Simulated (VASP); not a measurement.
All values below come from optB88-vdW, VASP's PBE PAW potentials (set 64) (plane waves; VASP 6.6.1).

Input for VASP

### KPOINTS
```
k-points along high-symmetry lines
10
Line-mode
Reciprocal
  0.000000   0.000000   0.000000 ! GAMMA
  0.000000   0.500000   0.000000 ! M

  0.000000   0.500000   0.000000 ! M
 -0.333333   0.666667   0.000000 ! K

 -0.333333   0.666667   0.000000 ! K
  0.000000   0.000000   0.000000 ! GAMMA

  0.000000   0.000000   0.000000 ! GAMMA
  0.000000   0.000000   0.500000 ! A

  0.000000   0.000000   0.500000 ! A
  0.000000   0.500000   0.500000 ! L

  0.000000   0.500000   0.500000 ! L
 -0.333333   0.666667   0.500000 ! H

 -0.333333   0.666667   0.500000 ! H
  0.000000   0.000000   0.500000 ! A

  0.000000   0.500000   0.500000 ! L
  0.000000   0.500000   0.000000 ! M

 -0.333333   0.666667   0.500000 ! H
 -0.333333   0.666667   0.000000 ! K
```

**INCAR**
```
# general
SYSTEM   = Er
PREC     = Accurate
ENCUT    = 520
LREAL    = F
LASPH    = T
ICHARG   = 11

# electronic loop
EDIFF    = 1E-7
NELM     = 100
ALGO     = Normal
LMAXMIX  = 6

# smearing
ISMEAR   = 0
SIGMA    = 0.05

# functional
GGA      = BO
LUSE_VDW = T
AGGAC    = 0.0
PARAM1   = 0.1833333333
PARAM2   = 0.22

# output
LWAVE    = F
LCHARG   = F
LORBIT   = 11
```

POSCAR:
```
Er
1
    1.7761770095    -3.0764283891     0.0000000000
    1.7761770095     3.0764283891     0.0000000000
    0.0000000000     0.0000000000     5.4607426463
Er
2
Direct
  0.3333330000   0.6666670000   0.2500000000
  0.6666670000   0.3333330000   0.7500000000
```

POTCAR, in this order: Er_3 (PBE.64 set). Program: vasp_std. Read from the step before: CHGCAR.

Output of the run:

File OSZICAR:
```
       N       E                     dE             d eps       ncg     rms          rms(c)
DAV:   1     0.539115484095E+02    0.53912E+02   -0.87758E+03  3880   0.137E+03
DAV:   2    -0.126667629842E+01   -0.55178E+02   -0.53380E+02  3925   0.551E+02
DAV:   3    -0.383931288246E+01   -0.25726E+01   -0.24291E+01  4210   0.633E+01
DAV:   4    -0.393544279341E+01   -0.96130E-01   -0.94356E-01  4215   0.997E+00
DAV:   5    -0.393859149004E+01   -0.31487E-02   -0.30545E-02  4041   0.180E+00
DAV:   6    -0.393877526383E+01   -0.18377E-03   -0.18007E-03  4035   0.339E-01
DAV:   7    -0.393878852094E+01   -0.13257E-04   -0.13211E-04  4039   0.770E-02
DAV:   8    -0.393878964959E+01   -0.11286E-05   -0.11279E-05  3324   0.183E-02
DAV:   9    -0.393878976069E+01   -0.11111E-06   -0.11126E-06  2742   0.619E-03
DAV:  10    -0.393878977189E+01   -0.11195E-07   -0.11211E-07  2553   0.260E-03
   1 F= -.39387898E+01 E0= -.39362678E+01  d E =-.504391E-02
```

OUTCAR:
```
 val. band max:        3.0528140960   @ k =  -0.1481   0.2963   0.0000

 cond. band min:       3.1370767989   @ k =   0.0000   0.5000   0.5000



 k-point     1 :       0.0000    0.0000    0.0000
  band No.  band energies     occupation
      1     -22.0022      2.00000
      2     -21.4523      2.00000
      3     -21.4523      2.00000
      4     -21.3356      2.00000
      5     -21.3356      2.00000
      6     -21.2749      2.00000
      7      -2.4802      2.00000
      8       0.7626      2.00000
      9       4.3678      0.00000
     10       4.9189      0.00000
     11       4.9190      0.00000
     12       5.5052      0.00000
     13       5.7191      0.00000

 k-point     2 :       0.0000    0.0556    0.0000
  band No.  band energies     occupation
      1     -21.9957      2.00000
      2     -21.4646      2.00000
      3     -21.4568      2.00000
      4     -21.3488      2.00000
      5     -21.3370      2.00000
      6     -21.2783      2.00000
      7      -2.4048      2.00000
      8       0.8358      2.00000
      9       4.2738      0.00000
     10       4.7130      0.00000
     11       4.9908      0.00000
     12       5.6344      0.00000
     13       5.6868      0.00000

 k-point     3 :       0.0000    0.1111    0.0000
  band No.  band energies     occupation
      1     -21.9767      2.00000
      2     -21.5000      2.00000
      3     -21.4693      2.00000
      4     -21.3864      2.00000
      5     -21.3412      2.00000
      6     -21.2884      2.00000
      7      -2.1830      2.00000
      8       1.0460      2.00000
      9       4.0145      0.00000
     10       4.3206      0.00000
     11       5.2077      0.00000
     12       5.3951      0.00000
     13       5.9142      0.00000

 k-point     4 :       0.0000    0.1667    0.0000
  band No.  band energies     occupation
      1     -21.9463      2.00000
      2     -21.5544      2.00000
      3     -21.4880      2.00000
      4     -21.4428      2.00000
...
```

The 4f electrons are frozen in the core of the lanthanide potential, so 4f levels and their magnetism are missing. Er is a metal: bands cross the Fermi level along this path, so the printed "val. band max" and "cond. band min" are only the nearest sampled levels below and above it, not the edges of a gap. The density is held fixed in this step, so its total energy and stress have no physical meaning.

The compound is Er in the hcp structure. It was relaxed first.
